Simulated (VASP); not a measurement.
# K2NaScF6 (P1) in VASP: a series of runs, part 2 of 3

VASP 6.6.1. Earlier steps stand in the parts before.

### Step 3. Single point, PBE

INCAR reads:

```
SYSTEM = K2NaScF6
ALGO = Normal
EDIFF = 1E-6
ENCUT = 520
GGA = PE
ISIF = 2
ISMEAR = 1
LASPH = .True.
LCHARG = .False.
LREAL = .False.
LWAVE = .False.
NBANDS = 50
NELM = 100
PREC = Accurate
SIGMA = 0.15
```

KPOINTS reads:

```
k-points
0
Gamma
  3 3 3
  0 0 0
```

POSCAR reads:

```
K2NaScF6
1.0
    0.0217270000      4.2774400000      4.3735970000
    4.3148290000      0.0831160000      4.3122090000
    4.4019650000      4.3031890000     -0.0040210000
K Sc F Na
2 1 6 1
Direct
    0.2630018178      0.2460135144      0.2473644186
    0.7319690068      0.7756351857      0.7447104456
   -0.0016829821      0.9976029303      0.9981718419
    0.7545019959      0.2373557988      0.2433418374
    0.2311108407      0.7696266058      0.2383625169
    0.2368692704      0.7684089370      0.7524656321
    0.7621563744      0.2407544171      0.7585667963
    0.2494085137      0.2286985264      0.7431413169
    0.7736517352      0.7510208874      0.2501710405
    0.4981158275      0.5050404740      0.5085715479
```

Potentials or basis: VASP PAW PBE potentials, release 64 (K_sv, Sc_sv, F, Na_pv).

Started as:

```bash
$ cat potpaw_PBE.64/K_sv/POTCAR potpaw_PBE.64/Sc_sv/POTCAR potpaw_PBE.64/F/POTCAR potpaw_PBE.64/Na_pv/POTCAR > POTCAR
$ mpirun -np 1 vasp_std > vasp.out
```

OUTCAR:

```text
SYSTEM = K2NaScF6
   EDIFF = 1E-6
   ENCUT = 520
   GGA = PE
   ISIF = 2
   ISMEAR = 1
   LASPH = .True.
   LREAL = .False.
   NELM = 100
   PREC = Accurate

 ion  position               nearest neighbor table
   1  0.263  0.246  0.247-
   2  0.732  0.776  0.745-   8 2.81
   3  0.998  0.998  0.998-   5 2.01   7 2.02   9 2.05   6 2.07   8 2.10   4 2.11
   4  0.755  0.237  0.243-   3 2.11  10 2.32
   5  0.231  0.770  0.238-   3 2.01  10 2.28
   6  0.237  0.768  0.752-   3 2.07  10 2.20
   7  0.762  0.241  0.759-   3 2.02  10 2.18
   8  0.249  0.229  0.743-   3 2.10  10 2.29   2 2.81
   9  0.774  0.751  0.250-   3 2.05  10 2.27
  10  0.498  0.505  0.509-   7 2.18   6 2.20   9 2.27   5 2.28   8 2.29   4 2.32

  LATTYP: Found a triclinic cell.
 ALAT       =    10.4435619639
 B/A-ratio  =     0.5841688475
 C/A-ratio  =     0.5929771084
 COS(alpha) =     0.0006594414
 COS(beta)  =     0.2936298341
 COS(gamma) =     0.8652787129

  Lattice vectors:

 A1 = (  -8.6079310000,   4.1112080000,  -4.2508210000)
 A2 = (  -4.3148290000,  -0.0831160000,  -4.3122090000)
 A3 = (  -4.3802380000,  -0.0257490000,   4.3776180000)

Analysis of symmetry for initial positions (statically):
=====================================================================
 Subroutine PRICEL returns:
 Original cell was already a primitive cell.

 Routine SETGRP: Setting up the symmetry group for a
 triclinic supercell.

 Subroutine GETGRP returns: Found  1 space group operations
 (whereof  1 operations were pure point group operations)
 out of a pool of  2 trial point group operations.

The static configuration has the point symmetry C_1 .

Analysis of symmetry for dynamics (positions and initial velocities):
=====================================================================
 Subroutine PRICEL returns:
 Original cell was already a primitive cell.

 Routine SETGRP: Setting up the symmetry group for a
 triclinic supercell.

 Subroutine GETGRP returns: Found  1 space group operations
 (whereof  1 operations were pure point group operations)
 out of a pool of  2 trial point group operations.

The dynamic configuration has the point symmetry C_1 .

 Subroutine INISYM returns: Found  1 space group operations
 (whereof  1 operations are pure point group operations),
 and found     1 'primitive' translations

----------------------------------------------------------------------------------------

                                     Primitive cell

  volume of cell :     160.4729

  direct lattice vectors                    reciprocal lattice vectors
     0.021727000  4.277440000  4.373597000    -0.115636865  0.118397197  0.113425068
     4.314829000  0.083116000  4.312209000     0.117388124 -0.119973571  0.116752700
     4.401965000  4.303189000 -0.004021000     0.112677580  0.117014339 -0.115001442

  length of vectors
     6.117623373  6.100803556  6.155870986     0.200636554  0.204462276  0.199032470

  position of ions in fractional coordinates (direct lattice)
     0.263001818  0.246013514  0.247364419
     0.731969007  0.775635186  0.744710446
     0.998317018  0.997602930  0.998171842
     0.754501996  0.237355799  0.243341837
[... 60 lines left out ...]
  0.333333 -0.333333  0.333333      2.000000
 -0.333333 -0.333333  0.333333      2.000000
   k-points           NKPTS =     14   k-points in BZ     NKDIM =     14   number of bands    NBANDS=     50
   number of dos      NEDOS =    301   number of ions     NIONS =     10
   total plane-waves  NPLWV = 110592
   dimension x,y,z NGX =    48 NGY =   48 NGZ =   48
   dimension x,y,z NGXF=    96 NGYF=   96 NGZF=   96
   ions per type =               2   1   6   1
   NGX,Y,Z   is equivalent  to a cutoff of  13.04, 13.08, 12.96 a.u.
   NGXF,Y,Z  is equivalent  to a cutoff of  26.09, 26.16, 25.93 a.u.
 SYSTEM =  K2NaScF6
   PREC   = accura    normal or accurate (medium, high low for compatibility)
   ISTART =      0    job   : 0-new  1-cont  2-samecut
   ICHARG =      2    charge: 1-file 2-atom 10-const
   ISPIN  =      1    spin polarized calculation?
   LNONCOLLINEAR =      F non collinear calculations
   LSORBIT =      F    spin-orbit coupling
   LASPH  =      T    aspherical Exc in radial PAW
   ENCUT  =  520.0 eV  38.22 Ry    6.18 a.u.  11.37 11.34 11.45*2*pi/ulx,y,z
   NELM   =    100;   NELMIN=  2; NELMDL= -5     # of ELM steps
   EDIFF  = 0.1E-05   stopping-criterion for ELM
   LREAL  =      F    real-space projection
   EDIFFG = 0.1E-04   stopping-criterion for IOM
   NSW    =      0    number of steps for IOM
   IBRION =     -1    ionic relax: 0-MD 1-quasi-New 2-CG
   NFREE  =      0    steps in history (QN), initial steepest desc. (CG)
   ISIF   =      2    stress and relaxation
   ISYM   =      2    0-nonsym 1-usesym 2-fastsym
   POTIM  = 0.5000    time-step for ionic-motion
   TEBEG  =    0.0;   TEEND  =   0.0 temperature during run
   PSTRESS=    0.0 pullay stress
   NELECT =      78.0000    total number of electrons
   NUPDOWN=      -1.0000    fix difference up-down
   EMIN   =  10.00;   EMAX   =-10.00  energy-range for DOS
   EFERMI =   0.00;   METHOD = LEGACY
   ISMEAR =     1;   SIGMA  =   0.15  broadening in eV -4-tet -1-fermi 0-gaus
   EFERMI_NEDOS =   21; number of points for ismear=-14 and -15
   IALGO  =     38    algorithm
   IMIX   =      4    mixing-type and parameters
     AMIX     =   0.40;   BMIX     =  1.00
     AMIX_MAG =   1.60;   BMIX_MAG =  1.00
  volume/ion in A,a.u.               =      16.05       108.29
  Fermi-wavevector in a.u.,A,eV,Ry     =   1.287180  2.432417 22.542556  1.656831
  Thomas-Fermi vector in A             =   2.419209
   LORBIT       =      0    0 simple, 1 ext, 2 COOP (PROOUT), +10 PAW based schemes
   GGA     = PE    functional components
   LHFCALC =     F    Hartree Fock is set to
   AEXX    =    0.0000 exact exchange contribution
   IVDW    =     0    specifies the selected vdW correction
   LEPSILON=     F    determine dielectric tensor
   LRPA    =     F    only Hartree local field effects (RPA)
 non-spin polarized calculation
 Methfessel and Paxton  Order N= 1 SIGMA  =   0.15
  energy-cutoff  :      520.00
  volume of cell :      160.47
 maximum number of plane-waves:      4339
 NGX is ok and might be reduce to    48
   NGX = 23   NGY = 23   NGZ = 23

 number of electron      77.9999994 magnetization

 Free energy of the ion-electron system (eV)
  ---------------------------------------------------
  ext. energy  EPLUGINS =         0.00000000
  ---------------------------------------------------
  free energy    TOTEN  =       -53.49208750 eV

  energy without entropy =      -53.51407093  energy(sigma->0) =      -53.49941531

 E-fermi :  -2.5582     XC(G=0):  -8.7345

 val. band max:       -2.6083250520   @ k =   0.0000   0.0000   0.0000
 cond. band min:       3.9015696790   @ k =   0.0000   0.0000   0.0000
 fundamental gap:      6.5098947310
 Fermi energy:        -2.5582296114

 k-point     1 :       0.0000    0.0000    0.0000
  band No.  band energies     occupation
      1     -48.7681      2.00000
      2     -28.8737      2.00000
      3     -28.8403      2.00000
      4     -27.6407      2.00000
      5     -27.5556      2.00000
      6     -27.5384      2.00000
[... 731 lines left out ...]
     49       8.1091      0.00000
     50       8.4010      0.00000

------------------------ aborting loop because EDIFF is reached ----------------------------------------

  FORCE on cell =-STRESS in cart. coord.  units (eV):
  Direction    XX          YY          ZZ          XY          YZ          ZX
  --------------------------------------------------------------------------------------
  -------------------------------------------------------------------------------------
  Total       -2.0068661      0.4681225     -1.8584872     -0.8623605      0.1201540      0.7052280
  in kB      -20.0367487      4.6737807    -18.5553190     -8.6098921      1.1996294      7.0410653
  external PRESSURE =     -11.3060957 kB  Pullay stress =       0.0000000 kB

 VOLUME and BASIS-vectors are now :
 -----------------------------------------------------------------------------
  energy-cutoff  :      520.00
  volume of cell :      160.47
      direct lattice vectors                 reciprocal lattice vectors
     0.021727000  4.277440000  4.373597000    -0.115636865  0.118397197  0.113425068
     4.314829000  0.083116000  4.312209000     0.117388124 -0.119973571  0.116752700
     4.401965000  4.303189000 -0.004021000     0.112677580  0.117014339 -0.115001442

 POSITION                                       TOTAL-FORCE (eV/Angst)
 -----------------------------------------------------------------------------------
      2.15611      2.20988      2.21013         0.106319      0.000969     -0.074935
      6.64083      6.40005      6.54304        -0.124337      0.038794      0.019310
      8.72009      8.64848      8.66410         0.298413      0.080652      0.390434
      2.11173      4.29421      4.32244        -0.680198     -0.137330      0.131597
      4.37509      2.07825      4.32862        -0.124137     -0.025840      0.133349
      6.63303      4.31506      4.34648         0.549303      0.119907     -0.177469
      4.39456      6.54434      4.36850         0.111314      0.321383     -0.166952
      4.26350      4.28372      2.07402         0.223643      0.058019     -0.592676
      4.35858      4.44820      6.62119        -0.093527     -0.206133      0.392397
      4.42870      4.36112      4.35435        -0.266793     -0.250420     -0.055055
 -----------------------------------------------------------------------------------
    total drift:                                0.000880      0.000005      0.000935

  FREE ENERGIE OF THE ION-ELECTRON SYSTEM (eV)
  ---------------------------------------------------
  free  energy   TOTEN  =       -53.4920875049 eV

  energy  without entropy=      -53.5140709279  energy(sigma->0) =      -53.49941531
```

It took 97 s on 1 thread of AMD EPYC 9R45 (Zen 5), shared host; peak memory 0.34 GiB.

What came out:

```
Free energy            : -53.4921 eV
Pressure               : -1.1 GPa
Largest force          : 0.706 eV/Å
Band gap on the k mesh : 6.51 eV
```

Forces on the atoms (eV/Å):
```
K    0.106  0.001 -0.075
K   -0.124  0.039  0.019
Sc   0.298  0.081  0.390
F   -0.680 -0.137  0.132
F   -0.124 -0.026  0.133
F    0.549  0.120 -0.177
F    0.111  0.321 -0.167
F    0.224  0.058 -0.593
F   -0.094 -0.206  0.392
Na  -0.267 -0.250 -0.055
```

Caveat: the k points lie up to 0.43 Å⁻¹ apart.

(Continued in part 3 of 3.)
